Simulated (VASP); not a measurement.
Here is a VASP 6.6.1 calculation.

The input INCAR:

```
SYSTEM = CaHfH2CN2
PREC = Accurate ; ENCUT = 520
EDIFF = 1E-6 ; ISMEAR = -1
SIGMA = 0.1 ; LREAL = .FALSE.
LASPH = .TRUE. ; NELM = 100
ALGO = Normal ; ISIF = 2
LWAVE = .FALSE. ; LCHARG = .FALSE.
GGA = PE ; NBANDS = 49
```

File KPOINTS:

```
Automatic mesh
0
G
  4 4 1
  0 0 0
```

File POSCAR:

```
CaHfH2CN2
1.0
   -3.5414820000      0.0042830000     -0.0081040000
    1.6658640000      4.0024710000      0.0859050000
   -0.0295740000     -0.2602490000    -13.2444690000
N Ca C H Hf
4 2 2 4 2
Direct
    0.0338991034      0.2678810276      0.7127644454
    0.6168806367      0.2368334620      0.4131895343
    0.6680033444      0.4956716484      0.8218954021
    0.0679555291      0.3149889454      0.4948421423
    0.1111218414      0.4444966897      0.9268625233
    0.5551640043      0.3022961271      0.6070503619
    0.8311174259      0.8771751296      0.7686165715
    0.3454587507      0.7344062587      0.4773787890
    0.4343991319      0.6032118036      0.3580889154
    0.8303816470      0.1840753742      0.1369068539
    0.1514008778      0.6246345547      0.0556818306
    0.5778122328      0.2163185653      0.9573506689
    0.0236384045      0.7990287673      0.3198848516
    0.4190757300      0.4081661142      0.1723500822
```

Potentials or basis: VASP PAW PBE potentials, release 64 (N, Ca_sv, C, H, Hf_pv).

Command:

```sh
$ cat potpaw_PBE.64/N/POTCAR potpaw_PBE.64/Ca_sv/POTCAR potpaw_PBE.64/C/POTCAR potpaw_PBE.64/H/POTCAR potpaw_PBE.64/Hf_pv/POTCAR > POTCAR
$ mpirun -np 1 vasp_std > vasp.out
```

Task: Estimate the pressure.

Result: -8.8 GPa.

Task: Estimate the band gap on the k mesh.

Result: None (metal or under the smearing width).

Task: Predict the largest force.

Result: 9.759 eV/Å.

Forces in eV/Å, atoms in the order of the input:
```
N    0.359 -7.968 -4.312
N   -2.821  1.074  0.397
N    0.860  8.655  4.426
N    2.006  3.545  3.399
Ca  -2.465  0.239  2.081
Ca   0.121 -0.048  0.184
C   -0.544 -0.352  0.068
C    0.864 -4.864  0.332
H    0.476 -0.018  0.353
H    0.135 -0.119 -0.372
H   -0.423  0.442 -2.944
H    2.043 -1.309 -1.258
Hf  -0.976  1.012 -5.020
Hf   0.367 -0.288  2.664
```

Caveat: the k mesh is coarse (spacing up to 0.48 Å⁻¹), so the values aren't converged. The run has no spin-orbit coupling, so splittings on Hf are missing.

The PBE single point behind this (14 atoms in its input) took 2.3 min (wall time) on one MPI rank of AMD EPYC 9R14 (Zen 4). The host was shared with other jobs.
